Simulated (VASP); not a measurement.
Consider the following.

```xyz
4
Lattice="1.8600 -3.2216 0.0000 1.8600 3.2216 0.0000 0.0000 0.0000 5.7000" Properties=species:S:1:pos:R:3 pbc="T T T"
Mn     0.0000     0.0000     2.8500
Mn     0.0000     0.0000     0.0000
As     1.8600     1.0739     1.4250
As     1.8600    -1.0739     4.2750
```
Starting moments (μB, in the order of the record's atoms Mn Mn As As): 3.6 3.6 0.0 0.0.

The numbers are results of PBE GGA + U (Dudarev), VASP's PBE PAW potentials (set 64) (plane waves; VASP), not measurements. Run with 400 eV cut-off, 9×9×5 Γ-centred mesh, first-order Methfessel-Paxton smearing of 0.10 eV, potentials Mn_pv As, U − J: Mn 5.00 eV.

The moments were started parallel, and other spin orders were not tried in this run.

Give the stress tensor in GPa (positive for a compressed cell).

```
13.15   0.00   0.00
 0.00  13.15   0.00
 0.00   0.00  15.87
```
The pressure is its mean diagonal, 14.06 GPa.

The compound is MnAs in the NiAs type structure. The cell was not relaxed at this level. The run is one of a series of settings (LDAU = .TRUE., LDAUJ = 0 0, LDAUL = 2 -1, LDAUTYPE = 2, LDAUU = 5.0 0, LMAXMIX = 2 against the base run), some of them coarse on purpose.
